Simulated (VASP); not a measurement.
# Ta3Ru (Im-3m) in VASP: a series of runs, part 2 of 2

VASP 6.6.1.

## 3. Relaxation of cell and atoms, PBE

File INCAR:

```
SYSTEM = Ta3Ru
PREC = Accurate
ENCUT = 500
EDIFF = 1E-7
ISMEAR = 0
SIGMA = 0.1
LREAL = .FALSE.
LASPH = .TRUE.
NELM = 120
ALGO = Normal
ISIF = 3
LWAVE = .FALSE.
LCHARG = .FALSE.
GGA = PE
IBRION = 2
NSW = 90
EDIFFG = -0.04
GGA_COMPAT = .FALSE.
NELMIN = 4
```

File KPOINTS:

```
Automatic mesh
0
G
  4 4 4
  0 0 0
```

File POSCAR:

```
Ta3Ru
1.0
   -2.6805254400      2.6805254400      2.6805254400
    2.6805254400     -2.6805254400      2.6805254400
    2.6805254400      2.6805254400     -2.6805254400
Ta Ru
3 1
Direct
    0.0000000000      0.5000000000      0.5000000000
    0.5000000000      0.0000000000      0.5000000000
    0.5000000000      0.5000000000      0.0000000000
    0.0000000000      0.0000000000      0.0000000000
```

Potentials or basis: VASP PAW PBE potentials, release 64 (Ta_pv, Ru_pv).

Started as:

```console
cat potpaw_PBE.64/Ta_pv/POTCAR potpaw_PBE.64/Ru_pv/POTCAR > POTCAR
mpirun -np 1 vasp_std > vasp.out
```

OUTCAR:

```text
SYSTEM = Ta3Ru
   PREC = Accurate
   ENCUT = 500
   EDIFF = 1E-7
   ISMEAR = 0
   LREAL = .FALSE.
   LASPH = .TRUE.
   NELM = 120
   ISIF = 3
   GGA = PE
   IBRION = 2
   NSW = 90
   EDIFFG = -0.04
   NELMIN = 4

 ion  position               nearest neighbor table
   1  0.000  0.500  0.500-   2 2.68   3 2.68   4 2.68   4 2.68   3 2.68   2 2.68
   2  0.500  0.000  0.500-   1 2.68   3 2.68   4 2.68   3 2.68   4 2.68   1 2.68
   3  0.500  0.500  0.000-   1 2.68   2 2.68   4 2.68   2 2.68   1 2.68   4 2.68
   4  0.000  0.000  0.000-   1 2.68   2 2.68   3 2.68   1 2.68   2 2.68   3 2.68

  LATTYP: Found a body centered cubic cell.
 ALAT       =     5.3610508800

  Lattice vectors:

 A1 = (  -2.6805254400,   2.6805254400,   2.6805254400)
 A2 = (   2.6805254400,  -2.6805254400,   2.6805254400)
 A3 = (   2.6805254400,   2.6805254400,  -2.6805254400)

Analysis of symmetry for initial positions (statically):
=====================================================================
 Subroutine PRICEL returns:
 Original cell was already a primitive cell.

 Routine SETGRP: Setting up the symmetry group for a
 body centered cubic supercell.

 Subroutine GETGRP returns: Found 48 space group operations
 (whereof 48 operations were pure point group operations)
 out of a pool of 48 trial point group operations.

The static configuration has the point symmetry O_h .

Analysis of symmetry for dynamics (positions and initial velocities):
=====================================================================
 Subroutine PRICEL returns:
 Original cell was already a primitive cell.

 Routine SETGRP: Setting up the symmetry group for a
 body centered cubic supercell.

 Subroutine GETGRP returns: Found 48 space group operations
 (whereof 48 operations were pure point group operations)
 out of a pool of 48 trial point group operations.

The dynamic configuration has the point symmetry O_h .

 Subroutine INISYM returns: Found 48 space group operations
[... 92 lines left out ...]
   POTIM  = 0.5000    time-step for ionic-motion
   TEBEG  =    0.0;   TEEND  =   0.0 temperature during run
   PSTRESS=    0.0 pullay stress
   NELECT =      47.0000    total number of electrons
   NUPDOWN=      -1.0000    fix difference up-down
   EMIN   =  10.00;   EMAX   =-10.00  energy-range for DOS
   EFERMI =   0.00;   METHOD = LEGACY
   ISMEAR =     0;   SIGMA  =   0.10  broadening in eV -4-tet -1-fermi 0-gaus
   EFERMI_NEDOS =   21; number of points for ismear=-14 and -15
   IALGO  =     38    algorithm
   IMIX   =      4    mixing-type and parameters
     AMIX     =   0.40;   BMIX     =  1.00
     AMIX_MAG =   1.60;   BMIX_MAG =  1.00
  volume/ion in A,a.u.               =      19.26       129.97
  Fermi-wavevector in a.u.,A,eV,Ry     =   1.388463  2.623814 26.229698  1.927828
  Thomas-Fermi vector in A             =   2.512586
   LORBIT       =      0    0 simple, 1 ext, 2 COOP (PROOUT), +10 PAW based schemes
   GGA     = PE    functional components
   LHFCALC =     F    Hartree Fock is set to
   AEXX    =    0.0000 exact exchange contribution
   IVDW    =     0    specifies the selected vdW correction
   LEPSILON=     F    determine dielectric tensor
   LRPA    =     F    only Hartree local field effects (RPA)
 conjugate gradient relaxation of ions
 non-spin polarized calculation
 Gauss-broadening in eV      SIGMA  =   0.10
  energy-cutoff  :      500.00
  volume of cell :       77.04
 maximum number of plane-waves:      1974
 NGX is ok and might be reduce to    36
   NGX = 17   NGY = 17   NGZ = 17

--------------------------------------- Ionic step        1  -------------------------------------------

 number of electron      47.0000003 magnetization

 Free energy of the ion-electron system (eV)
  ---------------------------------------------------
  ext. energy  EPLUGINS =         0.00000000
  ---------------------------------------------------
  free energy    TOTEN  =       -41.06476330 eV

  energy without entropy =      -41.02248268  energy(sigma->0) =      -41.04362299

------------------------ aborting loop because EDIFF is reached ----------------------------------------

  FORCE on cell =-STRESS in cart. coord.  units (eV):
  Direction    XX          YY          ZZ          XY          YZ          ZX
  --------------------------------------------------------------------------------------
  -------------------------------------------------------------------------------------
  Total       -0.7452698     -0.7452698     -0.7452698      0.0000000     -0.0000000      0.0000000
  in kB      -15.4990235    -15.4990235    -15.4990235      0.0000000     -0.0000000      0.0000000
  external PRESSURE =     -15.4990235 kB  Pullay stress =       0.0000000 kB
[... 63 lines left out ...]
--------------------------------------- Ionic step        3  -------------------------------------------

 number of electron      47.0000003 magnetization

 Free energy of the ion-electron system (eV)
  ---------------------------------------------------
  ext. energy  EPLUGINS =         0.00000000
  ---------------------------------------------------
  free energy    TOTEN  =       -41.06828414 eV

  energy without entropy =      -41.02543314  energy(sigma->0) =      -41.04685864

 E-fermi :   6.0787     XC(G=0): -12.1622

 val. band max:        6.0513547274   @ k =   0.2500   0.0000   0.0000
 cond. band min:       6.1037872539   @ k =   0.2500   0.2500   0.0000
 fundamental gap:      0.0524325265
 Fermi energy:         6.0787169477

 k-point     1 :       0.0000    0.0000    0.0000
  band No.  band energies     occupation
      1     -36.3162      2.00000
      2     -36.3162      2.00000
      3     -36.3162      2.00000
      4     -28.9713      2.00000
      5     -28.9713      2.00000
      6     -28.9713      2.00000
[... 268 lines left out ...]
  FREE ENERGIE OF THE ION-ELECTRON SYSTEM (eV)
  ---------------------------------------------------
  free  energy   TOTEN  =       -41.0682841351 eV

  energy  without entropy=      -41.0254331445  energy(sigma->0) =      -41.04685864

 reached required accuracy - stopping structural energy minimisation
```

OSZICAR:

```text
N       E                     dE             d eps       ncg     rms          rms(c)
DAV:   1     0.471951061066E+03    0.47195E+03   -0.26002E+04   448   0.166E+03
DAV:   2    -0.197695534024E+02   -0.49172E+03   -0.48089E+03   472   0.499E+02
DAV:   3    -0.419418621017E+02   -0.22172E+02   -0.20823E+02   600   0.870E+01
[... 31 lines left out ...]
DAV:   6    -0.410682882940E+02   -0.15673E-03   -0.95189E-04   528   0.199E-01    0.338E-02
DAV:   7    -0.410682836072E+02    0.46868E-05   -0.51490E-05   524   0.436E-02    0.271E-02
DAV:   8    -0.410682842831E+02   -0.67591E-06   -0.82958E-06   596   0.159E-02    0.333E-03
DAV:   9    -0.410682840844E+02    0.19876E-06   -0.51233E-07   404   0.474E-03    0.228E-03
DAV:  10    -0.410682841351E+02   -0.50699E-07   -0.55432E-08   260   0.175E-03
   3 F= -.41068284E+02 E0= -.41046859E+02  d E =-.352083E-02
```

Wall time 56 s (1 thread of Intel Xeon 8481C, shared host); peak memory 0.22 GiB.

What came out:

```yaml
Free_energy: -41.0683 eV
Relaxed_volume: 19.08 Å³/atom
Relaxed_cell: a = 4.628 Å, b = 4.628 Å, c = 4.628 Å, α = 109.47°, β = 109.47°, γ = 109.47°
Space_group_after_relaxing_to_0.1_Å: Im-3m (No. 229)
Energy_gained_by_relaxing: 0.9 meV/atom
Ionic_steps: 3
Pressure_after_relaxing: 0.0 GPa
Band_gap_on_the_k_mesh: zero (an odd number of electrons rules out a gap without spin polarisation)
```

Step by step:
| step | energy change (eV) | largest force (eV/Å) | pressure (GPa) | volume (Å³) |
| --- | --- | --- | --- | --- |
| 1 | 0.0000 | 0.0000 | -1.55 | 77.04 |
| 2 | 0.0091 | 0.0000 | 3.07 | 74.98 |
| 3 | -0.0035 | 0.0000 | 0.00 | 76.32 |

Final structure:
```xyz
4
Lattice="-2.6722 2.6722 2.6722 2.6722 -2.6722 2.6722 2.6722 2.6722 -2.6722" Properties=species:S:1:pos:R:3 pbc="T T T"
Ta    2.6722    0.0000    0.0000
Ta    0.0000    2.6722    0.0000
Ta    0.0000    0.0000    2.6722
Ru    0.0000    0.0000    0.0000
```

Caveat: the k points lie up to 0.42 Å⁻¹ apart in the final cell, too coarse for converged energies and pressures of a metal; spin-orbit coupling is left out, which moves the levels of the heavy elements.

## 4. Single point, PBE

This run uses another cell than the first one, of 19.07 Å³/atom.

File INCAR:

```
ALGO     = Normal         # electronic algorithm
EDIFF    = 1E-6           # SCF threshold, eV
ENCUT    = 500            # plane-wave cutoff, eV
GGA      = PE             # functional
GGA_COMPAT= False        
ISIF     = 2              # what is computed and relaxed
ISMEAR   = 0              # smearing method
LASPH    = True           # aspherical terms in the spheres
LCHARG   = False          # write CHGCAR
LREAL    = False          # projectors in reciprocal space
LWAVE    = False          # write WAVECAR
NBANDS   = 32             # bands
NELM     = 120            # most SCF steps
PREC     = Accurate       # precision mode
SIGMA    = 0.1            # smearing width, eV
```

File KPOINTS:

```
k-points
0
Gamma
  4 4 4
```

File POSCAR:

```
Ta3Ru
1.0
   -2.6715310825      2.6715310825      2.6715310825
    2.6715310825     -2.6715310825      2.6715310825
    2.6715310825      2.6715310825     -2.6715310825
Ta Ru
3 1
Direct
    0.0000000000      0.5000000000      0.5000000000
    0.5000000000      0.0000000000      0.5000000000
    0.5000000000      0.5000000000      0.0000000000
    0.0000000000      0.0000000000      0.0000000000
```

Started as:

```console
cat potpaw_PBE.64/Ta_pv/POTCAR potpaw_PBE.64/Ru_pv/POTCAR > POTCAR
mpirun -np 1 vasp_std > vasp.out
```

Wall time 42 s (1 thread of AMD EPYC (Zen 3), shared host); peak memory 0.18 GiB.

The run converged. Its results:

```yaml
Free_energy: -41.0680 eV
Pressure: 0.1 GPa
Band_gap_on_the_k_mesh: zero (an odd number of electrons rules out a gap without spin polarisation)
```

Levels at points of the mesh, in eV from the Fermi level:
| k point | band 21 | band 22 | band 23 | band 24 | band 25 | band 26 |
| --- | --- | --- | --- | --- | --- | --- |
| (0.00, 0.00, 0.00) | -1.68 | 0.60 | 0.60 | 0.60 | 3.06 | 3.06 |
| (0.50, 0.00, 0.00) | -1.38 | -0.95 | -0.63 | -0.12 | 0.52 | 0.68 |
| (0.50, 0.50, 0.50) | -2.37 | -0.26 | -0.26 | -0.26 | 0.29 | 0.29 |

Caveat: the k points lie up to 0.42 Å⁻¹ apart, too coarse for converged energies and pressures of a metal; spin-orbit coupling is left out, which moves the levels of the heavy elements.

## 5. Overview

```csv
task,cell,gap on the mesh (eV),pressure (GPa)
single point,"a = 4.643 Å, angles 109.5°, 4 atoms",none,-1.5
relaxation of cell and atoms,"relaxed from a = 4.643 Å, angles 109.5°, 4 atoms",none,0.0
single point,"a = 4.627 Å, angles 109.5°, 4 atoms",none,0.1
```

Alike in all rows: level PBE; potentials or basis VASP PAW PBE potentials, release 64 (Ta_pv, Ru_pv); no spin polarisation; k mesh 4 × 4 × 4; cutoff (eV) 500; smearing gaussian 0.1 eV.

Caveats: all runs use coarse meshes; spin-orbit coupling is left out, which moves the levels of the heavy elements.

Total energies depend on the potentials used, so only differences within one code and one set of settings carry meaning.

The gap in the log of VASP goes by the Fermi energy; the results here count the filled bands.